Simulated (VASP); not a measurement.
All values below come from PBE GGA, VASP's PBE PAW potentials (set 64) (plane waves; VASP).

VASP input:

### KPOINTS
```
Automatic mesh
0
Gamma
1 1 1
0 0 0
```

INCAR:
```
# general
SYSTEM    =Ge217
PREC      =Normal
ENCUT     =400
LREAL     =Auto   # projection in real space or not
LASPH     =.True.
ISYM      =0
NELECT    =869.0

# electronic loop
EDIFF     =1E-6   # SCF stop (eV)
NELM      =100
NELMIN    =4
ALGO      =Fast   # Davidson, then RMM-DIIS
LMAXMIX   =4   # l cut-off of mixed one-centre charges

# smearing
ISMEAR    =0   # Gaussian
SIGMA     =0.05

# functional
GGA       =PE   # PBE

# spin
ISPIN     =2   # spin-polarised
MAGMOM    =217*0.0046
NUPDOWN   =1

# output
LWAVE     =.False.
LCHARG    =.False.
LORBIT    =11

# other
LHYPERFINE=.True.
```

**POSCAR**
```
Ge217
1
   17.3510932824     0.0000000000     0.0000000000
    0.0000000000    17.3510932824     0.0000000000
    0.0000000000     0.0000000000    17.3510932824
Ge
217
Direct
  0.6665766545   0.9996088226   0.9994954769
  0.7503985748   0.0825005866   0.0824929705
  0.8333802966   0.1666347217   0.9998175179
  0.9175278823   0.2495991057   0.0824767980
  0.8333722255   0.9998468260   0.1666323382
  0.9174877799   0.0825083175   0.2495833793
  0.3333524937   0.9999311487   0.9999113323
  0.4166188129   0.0831646938   0.0831441109
  0.4997270772   0.1662757831   0.9996380144
  0.5834013634   0.2497628536   0.0822511744
  0.6667604541   0.3332450930   0.9994441041
  0.7502838935   0.4165978970   0.0822494647
  0.8337375991   0.5002674305   0.9996255576
  0.9168806787   0.5833810446   0.0831031633
  0.4996873082   0.9995656768   0.1661921778
  0.5834147986   0.0821668481   0.2496432702
  0.6658395276   0.1649432770   0.1649256078
  0.7551271466   0.2448883140   0.2448053877
  0.8350989409   0.3341477641   0.1648856609
  0.9178695418   0.4165641301   0.2496267858
  0.6667525717   0.9994086837   0.3332390325
  0.7504371680   0.0820789760   0.4166261665
  0.8350398111   0.1649518630   0.3341678692
  0.9178778008   0.2496166859   0.4165881491
  0.8338694657   0.9995228584   0.5003145078
  0.9169129552   0.0831224141   0.5834183785
  0.9999966613   0.0000045312   0.9999842247
  0.0834038575   0.0833075319   0.0833101377
  0.1666298672   0.1666781906   0.9999288001
  0.2498884516   0.2499066901   0.0831653884
  0.3329155822   0.3330498772   0.9996049695
  0.4164247767   0.4167022052   0.0822500678
  0.4999192842   0.5000743687   0.9994255073
  0.5833081173   0.5836144696   0.0822233725
  0.6669788353   0.6671195285   0.9995732117
  0.7501087659   0.7501466836   0.0831320583
  0.8333346110   0.8333944680   0.9999139015
  0.9166862817   0.9166143038   0.0833116410
  0.1666250620   0.9999404277   0.1666875205
  0.2498525343   0.0831893005   0.2499416784
  0.3325836059   0.1658235336   0.1658543867
  0.4157752285   0.2490308999   0.2491165064
  0.4985263298   0.3318556625   0.1650718150
  0.5832779678   0.4168252519   0.2456664132
  0.6682371598   0.5015970315   0.1650280530
  0.7511290411   0.5843356490   0.2490182364
  0.8343040313   0.6675231749   0.1657770981
  0.9168818605   0.7501808056   0.2499349228
  0.3328893101   0.9996249028   0.3330337117
  0.4164032734   0.0822105802   0.4167026216
  0.4985396831   0.1649076542   0.3317957424
  0.5834877343   0.2455704954   0.4166863506
  0.6715567141   0.3285726194   0.3285293669
  0.7545922487   0.4165445866   0.4166057568
  0.8351338603   0.5015021167   0.3318049694
  0.9178338468   0.5836728656   0.4167650415
  0.4999129426   0.9994022576   0.5000712284
  0.5833270029   0.0821055977   0.5837155860
  0.6684198023   0.1647786877   0.5017147675
  0.7511634638   0.2488371942   0.5844548730
  0.8351760355   0.3316495347   0.5016737671
  0.9178362045   0.4167602137   0.5837273397
  0.6669706321   0.9995392735   0.6671906214
  0.7500694196   0.0831285596   0.7502799423
  0.8342755767   0.1657521593   0.6676091671
  0.9168909540   0.2499610219   0.7502569888
  0.8333569205   0.9998815561   0.8334474170
  0.9166934291   0.0833022837   0.9166396934
  0.0004134951   0.3334427525   0.9995010455
  0.0833207175   0.4166894767   0.0830636184
  0.1662644359   0.4998772284   0.9994937494
  0.2491589467   0.5837314918   0.0824675182
  0.3333091321   0.6666985736   0.9997778531
  0.4162466539   0.7508506192   0.0824633132
  0.5001180903   0.8337368929   0.9995023279
  0.5833171810   0.9167090099   0.0830497708
  0.0001690050   0.1666390720   0.1666285613
  0.0834169665   0.2498887453   0.2498973948
  0.1661933680   0.3329867842   0.1661002983
  0.2487648585   0.4166739422   0.2495962630
  0.3315964452   0.4991672157   0.1649131365
  0.4113224343   0.5886540994   0.2447271924
  0.5008399712   0.6684164284   0.1649101436
  0.5833520565   0.7512481352   0.2495868020
  0.6670129336   0.8338324038   0.1660700877
  0.7501284349   0.9166058721   0.2498750409
  0.0004300676   0.9996008556   0.3334108823
  0.0833810433   0.0831057636   0.4166582737
  0.1662471520   0.1661830160   0.3330191599
  0.2488501754   0.2496833988   0.4166844998
  0.3315535122   0.3318133436   0.3317740464
  0.4121868067   0.4166173294   0.4167305083
  0.4949620534   0.5049771745   0.3286459587
  0.5834396682   0.5878301181   0.4165532725
  0.6683189677   0.6685180418   0.3316533467
  0.7503989710   0.7511645206   0.4167105780
  0.8338535717   0.8337804354   0.3330241984
  0.9169485513   0.9166438919   0.4166509616
  0.1662690926   0.9995082976   0.4998805003
  0.2491481193   0.0824700847   0.5837326385
  0.3316359589   0.1649171401   0.4991882491
  0.4115257265   0.2448112943   0.5884376367
  0.4952101000   0.3283222914   0.5045683998
  0.5833943927   0.4164913454   0.5873351302
  0.6714706478   0.5045907091   0.5043247399
  0.7549810395   0.5882989416   0.5882664208
  0.8350382750   0.6683320675   0.4992406380
  0.9174800976   0.7508106139   0.5837353355
  0.3333092019   0.9998197293   0.6666952240
  0.4162508582   0.0824904417   0.7508553146
  0.5008475916   0.1649671708   0.6683579405
  0.5832942411   0.2497566468   0.7510755734
  0.6682671408   0.3317436503   0.6682456547
  0.7502777761   0.4167439819   0.7510797270
  0.8349591272   0.4992163119   0.6683265332
  0.9174578476   0.5837313855   0.7507931951
  0.5001181422   0.9995869336   0.8337807707
  0.5833342920   0.0832278686   0.9166582743
  0.6669237136   0.1662835114   0.8336903881
  0.7500826769   0.2499256585   0.9165984910
  0.8337241175   0.3330848386   0.8336971041
  0.9167818288   0.4166762982   0.9166686544
  0.0001056777   0.6666650653   0.9998790464
  0.0832984258   0.7500299642   0.0833066875
  0.1666740627   0.8333361287   0.9999945488
  0.2499672205   0.9167153236   0.0833058977
  0.0004632493   0.5003174749   0.1661650692
  0.0832476865   0.5834460406   0.2498970643
  0.1664846839   0.6666953755   0.1666436708
  0.2491000574   0.7509060870   0.2496002693
  0.3333096755   0.8335317344   0.1666323592
  0.4165631644   0.9167575205   0.2499059129
  0.0006326806   0.3332313199   0.3332404652
  0.0833299341   0.4166729234   0.4166674512
  0.1660733170   0.5000874720   0.3332467460
  0.2488584131   0.5836416967   0.4166410435
  0.3315146871   0.6684990267   0.3341592231
  0.4164163205   0.7510995586   0.4166308945
  0.4998963283   0.8339241665   0.3332603506
  0.5833339313   0.9166533475   0.4166667539
  0.0004758343   0.1661510044   0.5002930582
  0.0832676227   0.2499003634   0.5834432914
  0.1660897513   0.3332459479   0.5000926447
  0.2488002778   0.4166671426   0.5837106149
  0.3315497724   0.5015282215   0.5016003884
  0.4158063910   0.5842442913   0.5842139846
  0.4986213061   0.6683253578   0.5014773449
  0.5834372503   0.7511197048   0.5836658931
  0.6667780672   0.8339008088   0.5000994306
  0.7501165564   0.9167036540   0.5834522260
  0.0001084142   0.9998978042   0.6666652859
  0.0833055818   0.0833060473   0.7500324877
  0.1665143445   0.1666471845   0.6667031976
  0.2492107831   0.2496151376   0.7508199566
  0.3316684641   0.3341640238   0.6683366653
  0.4164961201   0.4166393014   0.7510130367
  0.4986586429   0.5013563166   0.6680837749
  0.5834127646   0.5835553789   0.7509848674
  0.6659019138   0.6682892079   0.6682877423
  0.7503817310   0.7507514575   0.7507861312
  0.8333698043   0.8334736439   0.6666986847
  0.9166899655   0.9167057179   0.7500289840
  0.1666674672   0.0000080989   0.8333229456
  0.2499636959   0.0833121261   0.9167224728
  0.3332992267   0.1666494100   0.8335130518
  0.4165993802   0.2499232880   0.9167419102
  0.4999169428   0.3332702515   0.8338470790
  0.5833312787   0.4166756121   0.9166577505
  0.6667125384   0.5001166015   0.8338226222
  0.7500886867   0.5834109425   0.9167259913
  0.8333633289   0.6667012705   0.8334876496
  0.9166841017   0.7500313646   0.9167170032
  0.0000941392   0.8334166840   0.1666764177
  0.0833369267   0.9167014159   0.2499231705
  0.0004227539   0.6671433081   0.3330296498
  0.0833391973   0.7501814176   0.4166448486
  0.1662011148   0.8338299835   0.3334846202
  0.2498697956   0.9166570068   0.4166514353
  0.0005992828   0.5001046479   0.5001077135
  0.0834120403   0.5834400985   0.5834343821
  0.1662546824   0.6671524972   0.5003170711
  0.2498899979   0.7501259579   0.5833940492
  0.3328782362   0.8337127538   0.5003069881
  0.4165619802   0.9165534775   0.5834345302
  0.0004714869   0.3330479892   0.6671626264
  0.0833310323   0.4166560658   0.7502693745
  0.1662129244   0.5003401484   0.6672105502
  0.2499032171   0.5834145528   0.7501537925
  0.3326136847   0.6674860963   0.6674849896
  0.4166259190   0.7501406363   0.7501748586
  0.4996906637   0.8337295390   0.6671375345
  0.5833252128   0.9166255665   0.7502346469
  0.0001301427   0.1666508062   0.8334547009
  0.0833922089   0.2499317718   0.9167046250
  0.1662996121   0.3334354349   0.8337815794
  0.2499032826   0.4166761613   0.9166487196
  0.3329881269   0.5002790569   0.8336243553
  0.4165987819   0.5834088964   0.9165771708
  0.4997493113   0.6669937172   0.8336026524
  0.5833261551   0.7501079152   0.9166344058
  0.6665750562   0.8337006799   0.8337595899
  0.7500779027   0.9166324624   0.9166912263
  0.0004473102   0.8337159029   0.4999018767
  0.0833693998   0.9166287514   0.5834023488
  0.0001606628   0.6667013675   0.6666949315
  0.0833992299   0.7500212888   0.7500249113
  0.1666318879   0.8333812888   0.6666361731
  0.2499735040   0.9166164635   0.7500227011
  0.0003761947   0.4999022369   0.8337710373
  0.0833589065   0.5834044961   0.9166358122
  0.1666370559   0.6666501054   0.8333778728
  0.2499676718   0.7500239417   0.9166313720
  0.3333532906   0.8334073292   0.8334032140
  0.4165969611   0.9166711726   0.9166688692
  0.9999940090   0.8333399833   0.8333230307
  0.0833419892   0.9166647578   0.9166785195
  0.5829370738   0.4166088531   0.4162698363
```

POTCAR, in this order: Ge (PBE.64 set). Program: vasp_gam. Read from the step before: WAVECAR.

What will the output report for the largest plane-wave count and the FFT grid (NGX, NGY, NGZ)?

| Item | Value |
|---|---|
| largest plane-wave count | 47309 |
| FFT grid (NGX, NGY, NGZ) | 90 × 90 × 90 |

The cell is a supercell with a defect, built from Ge (diamond): Ge_i, charge -1.
